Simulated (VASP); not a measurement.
A cell of HfO₂ (fluorite) near equilibrium:

```yaml
crystal:
  lattice:
    - [0.00000, 2.53621, 2.53621]
    - [2.53621, 0.00000, 2.53621]
    - [2.53621, 2.53621, 0.00000]
  atoms:
    - { symbol: Hf, position: [0.00000, 0.00000, 0.00000] }
    - { symbol: O, position: [0.25000, 0.25000, 0.25000] }
    - { symbol: O, position: [0.75000, 0.75000, 0.75000] }
```

All values below come from PBE GGA, VASP's PBE PAW potentials (set 64) (plane waves; VASP 6.6.1).

Unless said otherwise, spin-orbit coupling is left out, though it shifts the bands of the heavy elements here.

```
run               ΔE (meV/atom)    σxx    σyy    σzz  largest shear component, with its sign (GPa)  largest force (eV/Å)  gap (eV)
----------------  -------------  -----  -----  -----  --------------------------------------------  --------------------  --------
as it is                    0.0  -0.25  -0.25  -0.25                                          0.00                 0.000      3.80
after one change            2.1   0.03   0.02   0.02                                          0.00                 0.258      3.80
```
Stress is in GPa, positive when the cell is compressed; gaps are those on the k-mesh, and 0.00 means metallic.

### Question
What was changed between the two runs?
A) biaxial strain of -2.0 % in the xz plane
B) atom 3 (O) moved by -0.050 Å along x
C) atom 1 (Hf) moved by 0.050 Å along x
D) isotropic strain of +1.0 %

### Answer
C, atom 1 (Hf) moved by 0.050 Å along x

The compound is HfO2 in the fluorite structure, the high-temperature cubic form, which is unstable at 0 K; the monoclinic form is the stable one.
